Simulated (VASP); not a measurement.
Level of theory: r2SCAN meta-GGA, VASP's PBE PAW potentials (set 64) (plane waves; VASP).

A VASP calculation is set up with these files.

File POSCAR:
```
Sb atom
1
   12.0000000000     0.0000000000     0.0000000000
    0.0000000000    12.5000000000     0.0000000000
    0.0000000000     0.0000000000    13.0000000000
Sb
1
Direct
  0.0000000000   0.0000000000   0.0000000000
```

KPOINTS:
```
Automatic mesh
0
Gamma
1 1 1
0 0 0
```

**INCAR**
```
ALGO = All
EDIFF = 1E-6
ENCUT = 520
ISMEAR = 0
ISPIN = 2
ISYM = 0
LASPH = .True.
LCHARG = .False.
LMAXMIX = 4
LMIXTAU = .True.
LORBIT = 10
LREAL = .False.
LWAVE = .False.
MAGMOM = 3
METAGGA = R2SCAN
NELM = 200
NUPDOWN = 3
PREC = Normal
SIGMA = 0.01
SYSTEM = Sb atom
```

POTCAR, in this order: Sb (PBE.64 set). Program: vasp_gam. Read from the step before: WAVECAR.

Output of the run:

File OUTCAR:
```
 ion  position               nearest neighbor table
   1  0.000  0.000  0.000-
 Subroutine IBZKPT returns following result:
 Found      1 irreducible k-points:

 Following reciprocal coordinates:
            Coordinates               Weight
  0.000000  0.000000  0.000000      1.000000
   k-points           NKPTS =      1   k-points in BZ     NKDIM =      1   number of bands    NBANDS=      8
   number of dos      NEDOS =    301   number of ions     NIONS =      1
   total plane-waves  NPLWV = 392000
   dimension x,y,z NGX =    70 NGY =   70 NGZ =   80
   dimension x,y,z NGXF=   140 NGYF=  140 NGZF=  160
   ions per type =               1
   PREC   = normal    normal or accurate (medium, high low for compatibility)
   ISTART =      1    job   : 0-new  1-cont  2-samecut
   ICHARG =      0    charge: 1-file 2-atom 10-const
   ISPIN  =      2    spin polarized calculation?
   LNONCOLLINEAR =      F non collinear calculations
   LSORBIT =      F    spin-orbit coupling
   INIWAV =      1    electr: 0-lowe 1-rand  2-diag
   ENCUT  =  520.0 eV  38.22 Ry    6.18 a.u.  22.31 23.24 24.17*2*pi/ulx,y,z
   NELM   =    200;   NELMIN=  2; NELMDL=  0     # of ELM steps
   EDIFF  = 0.1E-05   stopping-criterion for ELM
   LREAL  =      F    real-space projection
...
```

**OSZICAR**
```
       N       E                     dE             d eps       ncg     rms           ort
SDA:   1    -0.231273693687E+02   -0.23127E+02    0.00000E+00     8   0.428E-01   0.000E+00
CGA:   2    -0.231422960938E+02   -0.14927E-01   -0.14883E-01     8   0.109E-01   0.417E-03
CGA:   3    -0.231460094481E+02   -0.37134E-02   -0.36942E-02     8   0.294E-02   0.136E-03
CGA:   4    -0.231470848852E+02   -0.10754E-02   -0.10730E-02     8   0.786E-03   0.972E-05
CGA:   5    -0.231473660193E+02   -0.28113E-03   -0.28025E-03     8   0.150E-03   0.819E-05
CGA:   6    -0.231474196206E+02   -0.53601E-04   -0.53795E-04     8   0.276E-04  -0.192E-06
CGA:   7    -0.231474286884E+02   -0.90678E-05   -0.91084E-05     8   0.431E-05   0.150E-06
CGA:   8    -0.231474300533E+02   -0.13649E-05   -0.14401E-05     8   0.100E-05  -0.231E-06
CGA:   9    -0.231474304016E+02   -0.34833E-06   -0.32104E-06     8   0.260E-06   0.318E-07
   1 F= -.23147430E+02 E0= -.23147430E+02  d E =-.337899E-19  mag=     3.0000
```

**OUTCAR**
```
------------------------ aborting loop because EDIFF is reached ----------------------------------------
  FORCE on cell =-STRESS in cart. coord.  units (eV):
  Direction    XX          YY          ZZ          XY          YZ          ZX
  --------------------------------------------------------------------------------------
  Total       -0.0003952     -0.0002484     -0.0007973     -0.0000009      0.0000105      0.0000087
  in kB       -0.0003247     -0.0002041     -0.0006551     -0.0000007      0.0000087      0.0000072
  external PRESSURE =      -0.0003946 kB  Pullay stress =       0.0000000 kB
  volume of cell :     1950.00
      direct lattice vectors                 reciprocal lattice vectors
    12.000000000  0.000000000  0.000000000     0.083333333  0.000000000  0.000000000
     0.000000000 12.500000000  0.000000000     0.000000000  0.080000000  0.000000000
     0.000000000  0.000000000 13.000000000     0.000000000  0.000000000  0.076923077
 POSITION                                       TOTAL-FORCE (eV/Angst)
 -----------------------------------------------------------------------------------
      0.00000      0.00000      0.00000         0.000000     -0.000001      0.000002
 -----------------------------------------------------------------------------------
    total drift:                                0.000000     -0.000001      0.000002
  FREE ENERGIE OF THE ION-ELECTRON SYSTEM (eV)
  ---------------------------------------------------
  free  energy   TOTEN  =       -23.1474304016 eV

  energy  without entropy=      -23.1474304016  energy(sigma->0) =      -23.14743040

 total charge

# of ion       s       p       d       tot
------------------------------------------
    1        1.222   1.094   0.000   2.316

 magnetization (x)

# of ion       s       p       d       tot
------------------------------------------
    1        0.009   1.094  -0.000   1.102
```
(Selected blocks of OUTCAR.)

OUTCAR:
```
 val. band max:       -5.6409530299   @ k =   0.0000   0.0000   0.0000

 cond. band min:      -2.6792414214   @ k =   0.0000   0.0000   0.0000


 Fermi energy:        -5.5771888686

 spin component 1

 k-point     1 :       0.0000    0.0000    0.0000
  band No.  band energies     occupation
      1     -13.9168      1.00000
      2      -5.6410      1.00000
      3      -5.6410      1.00000
      4      -5.6410      1.00000
      5      -0.0728      0.00000
      6       0.8667      0.00000
      7       0.9502      0.00000
      8       0.9570      0.00000

 Fermi energy:       -11.3187335293

 spin component 2

 k-point     1 :       0.0000    0.0000    0.0000
  band No.  band energies     occupation
      1     -11.3816      1.00000
      2      -2.6792      0.00000
      3      -2.6788      0.00000
      4      -2.6785      0.00000
      5       0.2817      0.00000
      6       1.0871      0.00000
      7       1.2009      0.00000
      8       1.2547      0.00000
```

The occupations are s²p³ with three parallel p spins, the quartet ground state that Hund's rules give for Sb. Unless said otherwise, spin-orbit coupling is left out, though it shifts the bands of the heavy elements here.

The cell is a free atom in a box.
